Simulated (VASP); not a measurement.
VASP ran on this input.

File POSCAR:
```
TlCl
1
    3.9168000000     0.0000000000     0.0000000000
    0.0000000000     3.9168000000     0.0000000000
    0.0000000000     0.0000000000     3.9168000000
Tl Cl
1 1
Selective dynamics
Direct
  0.0306372549   0.0127655229   0.0000000000 F F F
  0.5000000000   0.5000000000   0.5000000000 F F F
```

**INCAR**
```
SYSTEM = TlCl
PREC = Accurate
ENCUT = 400
EDIFF = 1E-6
NELM = 100
ALGO = Normal
LREAL = .FALSE.
LASPH = .TRUE.
ISMEAR = 0
SIGMA = 0.05
GGA = PE
LMAXMIX = 4
LWAVE = .FALSE.
LCHARG = .FALSE.
ISIF = 2
IBRION = 2
NSW = 40
EDIFFG = -0.01
```

**KPOINTS**
```
Automatic mesh
0
Gamma
5 5 5
0 0 0
```

POTCAR, in this order: Tl_d Cl (PBE.64 set). Program: vasp_std.

The run wrote:

standard output:
```
 POSCAR found type information on POSCAR TlCl
 POSCAR found :  2 types and       2 ions
 Reading from existing POTCAR
 Reading from existing POTCAR
 LDA part: xc-table for (Slater+PW92), standard interpolation
 POSCAR, INCAR and KPOINTS ok, starting setup
 WAVECAR not read
 entering main loop
       N       E                     dE             d eps       ncg     rms          rms(c)
DAV:   1     0.854142983810E+02    0.85414E+02   -0.88029E+03  1156   0.101E+03
DAV:   2    -0.286336062026E+01   -0.88278E+02   -0.84872E+02  1350   0.228E+02
DAV:   3    -0.644942783865E+01   -0.35861E+01   -0.35800E+01  1218   0.419E+01
DAV:   4    -0.647485784601E+01   -0.25430E-01   -0.25429E-01  1344   0.435E+00
DAV:   5    -0.647519836624E+01   -0.34052E-03   -0.34052E-03  1248   0.477E-01    0.299E+00
DAV:   6    -0.604792236079E+01    0.42728E+00   -0.85248E-01  1230   0.530E+00    0.195E+00
DAV:   7    -0.601661478428E+01    0.31308E-01   -0.18497E-01  1134   0.215E+00    0.123E+00
DAV:   8    -0.601578167832E+01    0.83311E-03   -0.27489E-02  1164   0.123E+00    0.217E-01
DAV:   9    -0.601512368954E+01    0.65799E-03   -0.34105E-03  1362   0.320E-01    0.113E-01
DAV:  10    -0.601538309299E+01   -0.25940E-03   -0.69950E-04  1122   0.147E-01    0.405E-02
DAV:  11    -0.601537563244E+01    0.74606E-05   -0.35261E-05  1416   0.441E-02    0.121E-02
DAV:  12    -0.601537601052E+01   -0.37808E-06   -0.48030E-06  1158   0.167E-02
   1 F= -.60153760E+01 E0= -.60153760E+01  d E =-.601538E+01
 reached required accuracy - stopping structural energy minimisation
```

### OUTCAR
```
------------------------ aborting loop because EDIFF is reached ----------------------------------------
  FORCE on cell =-STRESS in cart. coord.  units (eV):
  Direction    XX          YY          ZZ          XY          YZ          ZX
  --------------------------------------------------------------------------------------
  Total       -0.0992455     -0.1116744     -0.1138926      0.0102702      0.0000000      0.0000000
  in kB       -2.6462290     -2.9776264     -3.0367700      0.2738391      0.0000000      0.0000000
  external PRESSURE =      -2.8868751 kB  Pullay stress =       0.0000000 kB
  volume of cell :       60.09
      direct lattice vectors                 reciprocal lattice vectors
     3.916800000  0.000000000  0.000000000     0.255310458  0.000000000  0.000000000
     0.000000000  3.916800000  0.000000000     0.000000000  0.255310458  0.000000000
     0.000000000  0.000000000  3.916800000     0.000000000  0.000000000  0.255310458
  FREE ENERGIE OF THE ION-ELECTRON SYSTEM (eV)
  ---------------------------------------------------
  free  energy   TOTEN  =        -6.0153760105 eV

  energy  without entropy=       -6.0153760105  energy(sigma->0) =       -6.01537601

 reached required accuracy - stopping structural energy minimisation
```
(Selected blocks of OUTCAR.)

Q: The run ends quietly. Is anything wrong with it?

A: The cause: selective dynamics freezes every atom. The run ends without an error. Against the sound run, the energy per atom (σ→0) hardly moves; the pressure hardly moves; the band gap hardly moves. To mend it, correct POSCAR.
**POSCAR**
```
TlCl
1
    3.9168000000     0.0000000000     0.0000000000
    0.0000000000     3.9168000000     0.0000000000
    0.0000000000     0.0000000000     3.9168000000
Tl Cl
1 1
Direct
  0.0306372549   0.0127655229   0.0000000000
  0.5000000000   0.5000000000   0.5000000000
```
The mended run (PBE GGA, plane waves, VASP's PBE PAW potentials (set 64)) converges, and its OSZICAR ends with
```
   1 F= -.60153760E+01 E0= -.60153760E+01  d E =-.601538E+01
```

The compound is TlCl in the CsCl type structure. The cell was not relaxed at this level, atoms are displaced from their ideal sites.
